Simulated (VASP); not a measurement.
Consider the following.

```
CELL_PARAMETERS angstrom
      0.00000     3.24450     3.24450
      3.24450     0.00000     3.24450
      3.24450     3.24450     0.00000
ATOMIC_POSITIONS crystal
  Sn 0.50000 0.50000 0.50000
  Sn 0.75000 0.75000 0.75000
```

These are r2SCAN meta-GGA, VASP's PBE PAW potentials (set 64) (plane waves; VASP) values and carry that method's errors. Settings: 480 eV cut-off, 6×6×6 Γ-centred mesh, Gaussian smearing of 0.050 eV, potentials Sn_d.

Energy and stress use the plane-wave basis of the starting cell.

Q: The ions, cell shape and volume are relaxed. What does this cell relax into?

A: 
```
CELL_PARAMETERS angstrom
      0.00000     3.28475     3.28475
      3.28475     0.00000     3.28475
      3.28475     3.28475     0.00000
ATOMIC_POSITIONS crystal
  Sn 0.50000 0.50000 0.50000
  Sn 0.75000 0.75000 0.75000
```
Space group Fd-3m (227), at a tolerance of 0.03 Å.

Q: How do energy and volume change from the first to the last step?

A: The energy (σ→0) changes by -6.6 meV/atom and the volume by +3.8 %, in 3 ionic steps.

The compound is Sn in the diamond structure, grey tin, stable below 13 °C. This run relaxes it. Symmetry was kept, so distortions that lower it aren't found.
